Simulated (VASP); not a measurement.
**Lu4Pd3Pb2 (a cell with a defect): single point with LDA**

Lu4Pd3Pb2 (a cell with a defect):

```
CELL_PARAMETERS angstrom
7.50907 0.01768 -0.00466
0.01768 7.53229 0.02535
-0.00216 0.01173 3.47105
ATOMIC_POSITIONS crystal
Pd 0.13154 0.41226 0.94879
Pd 0.64479 0.13194 0.05169
Pd 0.84700 0.65067 0.95105
Lu 0.19050 0.66582 0.46298
Lu 0.33506 0.15388 0.50666
Lu 0.83901 0.35392 0.52852
Lu 0.62472 0.84565 0.42303
Pb 0.99445 0.02310 0.00374
Pb 0.49603 0.51484 0.95028
```

The cell was built by a generator and needn't be a form met in nature.

| Quantity | Value |
| --- | --- |
| Program | VASP 6.6.1 |
| Task | single point |
| Functional | LDA |
| Potentials or basis | VASP PAW PBE potentials, release 64 (Pd, Lu, Pb_d) |
| Cutoff | 520 eV |
| k mesh | 2 × 2 × 4 |
| Occupations | gaussian, width 0.1 eV |
| Spin | no spin polarisation |

The pressure is 0.4 GPa, the largest force is 1.775 eV/Å and the band gap on the k mesh is none (metal or under the smearing width).

Forces in eV/Å, atoms in the order of the input:
```
Pd   0.113 -1.303  0.815
Pd  -0.971  0.757 -1.278
Pd   0.615  0.449  0.297
Lu  -0.750  1.555 -0.243
Lu  -0.377  0.913  0.095
Lu  -0.423 -0.054 -0.804
Lu   0.846 -1.196  0.916
Pb   0.617 -0.619 -0.047
Pb   0.330 -0.501  0.249
```

Stress tensor (GPa, compression positive):
```
-0.73 -0.63 -0.08
-0.63 -0.22  0.01
-0.08  0.01  2.28
```

Levels at points of the mesh, in eV from the Fermi level:
```tsv
k point	band 76	band 77	band 78	band 79	band 80	band 81	band 82	band 83
(0.00, 0.00, 0.00)	-1.57	-1.17	-0.43	0.73	1.21	1.39	1.64	1.79
(0.50, 0.00, 0.00)	-0.68	-0.38	-0.19	0.45	0.90	1.10	1.27	1.79
(0.00, 0.50, 0.00)	-0.66	-0.42	-0.06	0.10	0.76	1.18	1.40	1.82
(0.50, 0.50, 0.00)	-0.89	-0.72	-0.22	0.01	0.69	0.87	1.17	1.88
(0.00, 0.00, 0.50)	-1.20	-0.85	-0.43	-0.30	-0.11	0.11	0.18	0.91
(0.50, 0.00, 0.50)	-1.26	-1.15	-0.76	-0.60	-0.43	0.26	0.45	0.97
(0.00, 0.50, 0.50)	-1.26	-1.11	-0.65	-0.29	-0.20	0.26	0.41	0.86
(0.50, 0.50, 0.50)	-1.34	-1.16	-1.03	-0.67	-0.03	0.14	0.36	0.59
```

It took 28 min on 1 thread of Intel(R) Xeon(R) Platinum 8488C (Sapphire Rapids) (shared host), peak memory 0.33 GiB.

Caveat: the k mesh is coarse (spacing up to 0.45 Å⁻¹), so the values aren't converged; the PAW data sets were made with another functional, which shifts forces and pressure a little. The run has no spin-orbit coupling, so splittings on Lu, Pb are missing.
